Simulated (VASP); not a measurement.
Given:

```yaml
crystal:
  lattice:
    - [0.00000, 3.28233, 3.28233]
    - [3.23309, 0.00000, 3.28233]
    - [3.23309, 3.28233, 0.00000]
  atoms:
    - { symbol: Sn, position: [0.00000, 0.00000, 0.00000] }
    - { symbol: Sn, position: [0.25000, 0.25000, 0.25000] }
```

These are r2SCAN meta-GGA, VASP's PBE PAW potentials (set 64) (plane waves; VASP 6.6.1) values and carry that method's errors. Numerical set-up: 480 eV cut-off, 10×10×10 Γ-centred mesh, first-order Methfessel-Paxton smearing of 0.10 eV, potentials Sn_d.

Question: Give the stress tensor in GPa (positive for a compressed cell).

Answer: 
```
1.03  0.00  0.00
0.00  0.51  0.00
0.00  0.00  0.51
```
The pressure is its mean diagonal, 0.68 GPa.

The compound is Sn in the diamond structure, grey tin, stable below 13 °C. This cell was strained or had an atom moved on purpose.
